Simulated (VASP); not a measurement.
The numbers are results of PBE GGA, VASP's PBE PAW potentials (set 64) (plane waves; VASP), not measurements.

A VASP calculation is set up with these files.

File KPOINTS:
```
Automatic mesh
0
Gamma
3 3 3
0 0 0
```

POSCAR:
```
Au
1
    0.0000000000     8.3090611284     8.3090611284
    8.3090611284     0.0000000000     8.3090611284
    8.3090611284     8.3090611284     0.0000000000
Au
64
Direct
  0.0000000000   0.0000000000   0.0000000000
  0.0000000000   0.0000000000   0.2500000000
  0.0000000000   0.0000000000   0.5000000000
  0.0000000000   0.0000000000   0.7500000000
  0.0000000000   0.2500000000   0.0000000000
  0.0000000000   0.2500000000   0.2500000000
  0.0000000000   0.2500000000   0.5000000000
  0.0000000000   0.2500000000   0.7500000000
  0.0000000000   0.5000000000   0.0000000000
  0.0000000000   0.5000000000   0.2500000000
  0.0000000000   0.5000000000   0.5000000000
  0.0000000000   0.5000000000   0.7500000000
  0.0000000000   0.7500000000   0.0000000000
  0.0000000000   0.7500000000   0.2500000000
  0.0000000000   0.7500000000   0.5000000000
  0.0000000000   0.7500000000   0.7500000000
  0.2500000000   0.0000000000   0.0000000000
  0.2500000000   0.0000000000   0.2500000000
  0.2500000000   0.0000000000   0.5000000000
  0.2500000000   0.0000000000   0.7500000000
  0.2500000000   0.2500000000   0.0000000000
  0.2500000000   0.2500000000   0.2500000000
  0.2500000000   0.2500000000   0.5000000000
  0.2500000000   0.2500000000   0.7500000000
  0.2500000000   0.5000000000   0.0000000000
  0.2500000000   0.5000000000   0.2500000000
  0.2500000000   0.5000000000   0.5000000000
  0.2500000000   0.5000000000   0.7500000000
  0.2500000000   0.7500000000   0.0000000000
  0.2500000000   0.7500000000   0.2500000000
  0.2500000000   0.7500000000   0.5000000000
  0.2500000000   0.7500000000   0.7500000000
  0.5000000000   0.0000000000   0.0000000000
  0.5000000000   0.0000000000   0.2500000000
  0.5000000000   0.0000000000   0.5000000000
  0.5000000000   0.0000000000   0.7500000000
  0.5000000000   0.2500000000   0.0000000000
  0.5000000000   0.2500000000   0.2500000000
  0.5000000000   0.2500000000   0.5000000000
  0.5000000000   0.2500000000   0.7500000000
  0.5000000000   0.5000000000   0.0000000000
  0.5000000000   0.5000000000   0.2500000000
  0.5000000000   0.5000000000   0.5000000000
  0.5000000000   0.5000000000   0.7500000000
  0.5000000000   0.7500000000   0.0000000000
  0.5000000000   0.7500000000   0.2500000000
  0.5000000000   0.7500000000   0.5000000000
  0.5000000000   0.7500000000   0.7500000000
  0.7500000000   0.0000000000   0.0000000000
  0.7500000000   0.0000000000   0.2500000000
  0.7500000000   0.0000000000   0.5000000000
  0.7500000000   0.0000000000   0.7500000000
  0.7500000000   0.2500000000   0.0000000000
  0.7500000000   0.2500000000   0.2500000000
  0.7500000000   0.2500000000   0.5000000000
  0.7500000000   0.2500000000   0.7500000000
  0.7500000000   0.5000000000   0.0000000000
  0.7500000000   0.5000000000   0.2500000000
  0.7500000000   0.5000000000   0.5000000000
  0.7500000000   0.5000000000   0.7500000000
  0.7500000000   0.7500000000   0.0000000000
  0.7500000000   0.7500000000   0.2500000000
  0.7500000000   0.7500000000   0.5000000000
  0.7500000000   0.7500000000   0.7500000000
```

### QPOINTS
```
k-points along high-symmetry lines
13
Line-mode
Cartesian
  0.000000   0.000000   0.000000 ! GAMMA
  0.000000   0.240701   0.000000 ! X

  0.000000   0.240701   0.000000 ! X
  0.060175   0.240701   0.060175 ! U

  0.180526   0.180526   0.000000 ! K
  0.000000   0.000000   0.000000 ! GAMMA

  0.000000   0.000000   0.000000 ! GAMMA
  0.120351   0.120351   0.120351 ! L

  0.120351   0.120351   0.120351 ! L
  0.120351   0.240701   0.000000 ! W

  0.120351   0.240701   0.000000 ! W
  0.000000   0.240701   0.000000 ! X
```

**INCAR**
```
SYSTEM=Au
PREC=Accurate; ENCUT=400; LREAL=.FALSE.
LASPH=.TRUE.
EDIFF=1E-7; NELM=100; ALGO=Normal
LMAXMIX=6
ISMEAR=1; SIGMA=0.1
GGA=PE
IBRION=6; NSW=1; ISIF=2
POTIM=0.015; NFREE=2
LWAVE=.FALSE.; LCHARG=.FALSE.
LPHON_DISPERSION=.TRUE.
```

POTCAR, in this order: Au (PBE.64 set). Program: vasp_std.

What VASP printed:

OUTCAR:
```
 ion  position               nearest neighbor table
   1  0.000  0.000  0.000-   2 2.94   4 2.94   5 2.94   8 2.94  13 2.94  14 2.94  17 2.94  20 2.94
                            29 2.94  49 2.94  50 2.94  53 2.94
   2  0.000  0.000  0.250-   1 2.94   3 2.94   5 2.94   6 2.94  14 2.94  15 2.94  17 2.94  18 2.94
                            30 2.94  50 2.94  51 2.94  54 2.94
   3  0.000  0.000  0.500-   2 2.94   4 2.94   6 2.94   7 2.94  15 2.94  16 2.94  18 2.94  19 2.94
                            31 2.94  51 2.94  52 2.94  55 2.94
   4  0.000  0.000  0.750-   1 2.94   3 2.94   7 2.94   8 2.94  13 2.94  16 2.94  19 2.94  20 2.94
                            32 2.94  49 2.94  52 2.94  56 2.94
   5  0.000  0.250  0.000-   1 2.94   2 2.94   6 2.94   8 2.94   9 2.94  12 2.94  17 2.94  21 2.94
                            24 2.94  53 2.94  54 2.94  57 2.94
   6  0.000  0.250  0.250-   2 2.94   3 2.94   5 2.94   7 2.94   9 2.94  10 2.94  18 2.94  21 2.94
                            22 2.94  54 2.94  55 2.94  58 2.94
   7  0.000  0.250  0.500-   3 2.94   4 2.94   6 2.94   8 2.94  10 2.94  11 2.94  19 2.94  22 2.94
                            23 2.94  55 2.94  56 2.94  59 2.94
   8  0.000  0.250  0.750-   1 2.94   4 2.94   5 2.94   7 2.94  11 2.94  12 2.94  20 2.94  23 2.94
                            24 2.94  53 2.94  56 2.94  60 2.94
   9  0.000  0.500  0.000-   5 2.94   6 2.94  10 2.94  12 2.94  13 2.94  16 2.94  21 2.94  25 2.94
                            28 2.94  57 2.94  58 2.94  61 2.94
  10  0.000  0.500  0.250-   6 2.94   7 2.94   9 2.94  11 2.94  13 2.94  14 2.94  22 2.94  25 2.94
                            26 2.94  58 2.94  59 2.94  62 2.94
  11  0.000  0.500  0.500-   7 2.94   8 2.94  10 2.94  12 2.94  14 2.94  15 2.94  23 2.94  26 2.94
                            27 2.94  59 2.94  60 2.94  63 2.94
  12  0.000  0.500  0.750-   5 2.94   8 2.94   9 2.94  11 2.94  15 2.94  16 2.94  24 2.94  27 2.94
                            28 2.94  57 2.94  60 2.94  64 2.94
...
```

**OSZICAR**
```
       N       E                     dE             d eps       ncg     rms          rms(c)
DAV:   1     0.431781303767E+04    0.43178E+04   -0.30832E+05  3376   0.131E+03
DAV:   2    -0.384624275284E+02   -0.43563E+04   -0.41298E+04  3616   0.324E+02
DAV:   3    -0.219523043111E+03   -0.18106E+03   -0.17430E+03  3616   0.609E+01
DAV:   4    -0.222406915691E+03   -0.28839E+01   -0.28630E+01  3610   0.754E+00
DAV:   5    -0.222447564095E+03   -0.40648E-01   -0.40585E-01  3578   0.867E-01    0.643E+01
DAV:   6    -0.206653936935E+03    0.15794E+02   -0.41845E+01  3492   0.121E+01    0.421E+01
DAV:   7    -0.205725964455E+03    0.92797E+00   -0.53476E+00  3498   0.415E+00    0.156E+01
DAV:   8    -0.205570283059E+03    0.15568E+00   -0.65230E-01  3452   0.145E+00    0.203E+00
DAV:   9    -0.205569487956E+03    0.79510E-03   -0.30855E-03  3562   0.961E-02    0.156E-01
DAV:  10    -0.205570072636E+03   -0.58468E-03   -0.33716E-04  3476   0.401E-02    0.247E-02
DAV:  11    -0.205570071720E+03    0.91668E-06   -0.43733E-05  3602   0.114E-02    0.365E-03
DAV:  12    -0.205570071294E+03    0.42551E-06   -0.61132E-07  3100   0.149E-03    0.465E-03
DAV:  13    -0.205570069315E+03    0.19787E-05   -0.45641E-08  1862   0.388E-04    0.119E-03
DAV:  14    -0.205570069320E+03   -0.47512E-08   -0.28752E-09  1766   0.874E-05
   1 F= -.20557007E+03 E0= -.20557782E+03  d E =0.232566E-01
 Found     1 degrees of freedom:
       N       E                     dE             d eps       ncg     rms          rms(c)
DAV:   1    -0.205568330987E+03    0.17383E-02   -0.14494E+00  5100   0.154E+00    0.949E-02
DAV:   2    -0.205569574411E+03   -0.12434E-02   -0.12473E-02  5280   0.194E-01    0.639E-02
DAV:   3    -0.205569522867E+03    0.51544E-04   -0.21488E-04  5306   0.223E-02    0.480E-02
DAV:   4    -0.205569480563E+03    0.42305E-04   -0.19607E-04  5272   0.178E-02    0.974E-03
DAV:   5    -0.205569481423E+03   -0.85987E-06   -0.46367E-06  5376   0.557E-03    0.713E-03
DAV:   6    -0.205569481067E+03    0.35563E-06   -0.43476E-07  5208   0.209E-03    0.447E-03
DAV:   7    -0.205569480513E+03    0.55430E-06   -0.31533E-06  5176   0.215E-03    0.579E-04
DAV:   8    -0.205569480513E+03   -0.24738E-09   -0.49942E-08  3056   0.437E-04
   2 F= -.20556948E+03 E0= -.20557723E+03  d E =0.232525E-01
       N       E                     dE             d eps       ncg     rms          rms(c)
DAV:   1    -0.205565435896E+03    0.40446E-02   -0.51583E+00  5064   0.275E+00    0.182E-01
DAV:   2    -0.205569800589E+03   -0.43647E-02   -0.43750E-02  5274   0.364E-01    0.124E-01
DAV:   3    -0.205569617591E+03    0.18300E-03   -0.75959E-04  5328   0.421E-02    0.908E-02
DAV:   4    -0.205569483523E+03    0.13407E-03   -0.73049E-04  5242   0.343E-02    0.185E-02
DAV:   5    -0.205569484079E+03   -0.55603E-06   -0.13580E-05  5312   0.994E-03    0.130E-02
DAV:   6    -0.205569482315E+03    0.17632E-05   -0.18798E-06  5290   0.382E-03    0.780E-03
DAV:   7    -0.205569480515E+03    0.18003E-05   -0.10149E-05  5216   0.386E-03    0.104E-03
DAV:   8    -0.205569480516E+03   -0.78580E-09   -0.16964E-07  3848   0.782E-04
   3 F= -.20556948E+03 E0= -.20557723E+03  d E =0.232525E-01
```

**OUTCAR**
```
------------------------ aborting loop because EDIFF is reached ----------------------------------------
  FORCE on cell =-STRESS in cart. coord.  units (eV):
  Direction    XX          YY          ZZ          XY          YZ          ZX
  --------------------------------------------------------------------------------------
  Total        1.9542649      1.9537041      1.9537041      0.0000000      0.0000000     -0.0000000
  in kB        2.7290290      2.7282458      2.7282458      0.0000000      0.0000000     -0.0000000
  external PRESSURE =       2.7285069 kB  Pullay stress =       0.0000000 kB
  volume of cell :     1147.32
      direct lattice vectors                 reciprocal lattice vectors
     0.000000000  8.309061128  8.309061128    -0.060175270  0.060175270  0.060175270
     8.309061128  0.000000000  8.309061128     0.060175270 -0.060175270  0.060175270
     8.309061128  8.309061128  0.000000000     0.060175270  0.060175270 -0.060175270
 POSITION                                       TOTAL-FORCE (eV/Angst)
 -----------------------------------------------------------------------------------
     -0.01500      0.00000      0.00000         0.078982      0.000000     -0.000000
      2.07727      2.07727      0.00000        -0.011579     -0.014527     -0.000000
      4.15453      4.15453      0.00000         0.001524      0.001996     -0.000000
      6.23180      6.23180      0.00000        -0.012169     -0.015345     -0.000000
      2.07727      0.00000      2.07727        -0.011579      0.000000     -0.014527
      4.15453      2.07727      2.07727        -0.000593     -0.000256     -0.000256
      6.23180      4.15453      2.07727        -0.000213     -0.000258      0.000078
      8.30906      6.23180      2.07727         0.005246      0.000024     -0.000024
      4.15453      0.00000      4.15453         0.001524      0.000000      0.001996
      6.23180      2.07727      4.15453        -0.000213      0.000078     -0.000258
      8.30906      4.15453      4.15453         0.000099      0.000000     -0.000000
     10.38633      6.23180      4.15453        -0.000212      0.000076     -0.000257
      6.23180      0.00000      6.23180        -0.012169      0.000000     -0.015345
      8.30906      2.07727      6.23180         0.005246     -0.000024      0.000024
     10.38633      4.15453      6.23180        -0.000212     -0.000257      0.000076
     12.46359      6.23180      6.23180        -0.000590     -0.000259     -0.000259
      0.00000      2.07727      2.07727         0.005246     -0.000024     -0.000024
      2.07727      4.15453      2.07727        -0.000212     -0.000257     -0.000076
      4.15453      6.23180      2.07727        -0.000590     -0.000259      0.000259
      6.23180      8.30906      2.07727        -0.012169      0.000000      0.015345
      2.07727      2.07727      4.15453        -0.000212     -0.000076     -0.000257
      4.15453      4.15453      4.15453         0.000149      0.000000     -0.000000
      6.23180      6.23180      4.15453        -0.000213     -0.000078      0.000258
      8.30906      8.30906      4.15453         0.000475      0.000000     -0.000012
      4.15453      2.07727      6.23180        -0.000590      0.000259     -0.000259
      6.23180      4.15453      6.23180        -0.000213      0.000258     -0.000078
      8.30906      6.23180      6.23180         0.000022      0.000003      0.000003
     10.38633      8.30906      6.23180        -0.000012      0.000000      0.000114
      6.23180      2.07727      8.30906        -0.012169      0.015345     -0.000000
      8.30906      4.15453      8.30906         0.000475     -0.000012     -0.000000
     10.38633      6.23180      8.30906        -0.000012      0.000114     -0.000000
     12.46359      8.30906      8.30906        -0.003571      0.000000     -0.000000
      0.00000      4.15453      4.15453         0.000099      0.000000     -0.000000
      2.07727      6.23180      4.15453        -0.000212      0.000076      0.000257
      4.15453      8.30906      4.15453         0.001524      0.000000     -0.001996
      6.23180     10.38633      4.15453        -0.000213      0.000078      0.000258
      2.07727      4.15453      6.23180        -0.000212      0.000257      0.000076
      4.15453      6.23180      6.23180        -0.000593      0.000256      0.000256
      6.23180      8.30906      6.23180        -0.000009      0.000000     -0.000118
      8.30906     10.38633      6.23180         0.000022     -0.000003      0.000003
      4.15453      4.15453      8.30906         0.001524     -0.001996     -0.000000
      6.23180      6.23180      8.30906        -0.000009     -0.000118     -0.000000
      8.30906      8.30906      8.30906         0.001750      0.000000     -0.000000
     10.38633     10.38633      8.30906        -0.000012     -0.000114     -0.000000
      6.23180      4.15453     10.38633        -0.000213      0.000258      0.000078
      8.30906      6.23180     10.38633         0.000022      0.000003     -0.000003
     10.38633      8.30906     10.38633        -0.000012      0.000000     -0.000114
     12.46359     10.38633     10.38633        -0.000590      0.000259      0.000259
      0.00000      6.23180      6.23180         0.005246      0.000024      0.000024
      2.07727      8.30906      6.23180        -0.011579      0.000000      0.014527
      4.15453     10.38633      6.23180        -0.000593     -0.000256      0.000256
      6.23180     12.46359      6.23180        -0.000213     -0.000258     -0.000078
      2.07727      6.23180      8.30906        -0.011579      0.014527     -0.000000
      4.15453      8.30906      8.30906        -0.003523      0.000000     -0.000000
      6.23180     10.38633      8.30906        -0.000009      0.000118     -0.000000
      8.30906     12.46359      8.30906         0.000475      0.000012     -0.000000
      4.15453      6.23180     10.38633        -0.000593      0.000256     -0.000256
      6.23180      8.30906     10.38633        -0.000009      0.000000      0.000118
      8.30906     10.38633     10.38633         0.000022     -0.000003     -0.000003
     10.38633     12.46359     10.38633        -0.000212      0.000257     -0.000076
      6.23180      6.23180     12.46359        -0.000213     -0.000078     -0.000258
      8.30906      8.30906     12.46359         0.000475      0.000000      0.000012
     10.38633     10.38633     12.46359        -0.000212     -0.000076      0.000257
     12.46359     12.46359     12.46359         0.000149      0.000000     -0.000000
 -----------------------------------------------------------------------------------
    total drift:                                0.000638     -0.000000     -0.000000
  FREE ENERGIE OF THE ION-ELECTRON SYSTEM (eV)
  ---------------------------------------------------
  free  energy   TOTEN  =      -205.5694805159 eV

  energy  without entropy=     -205.5927330272  energy(sigma->0) =     -205.57723135
```
(Selected blocks of OUTCAR.)

The cell is a supercell, built from Au (fcc).
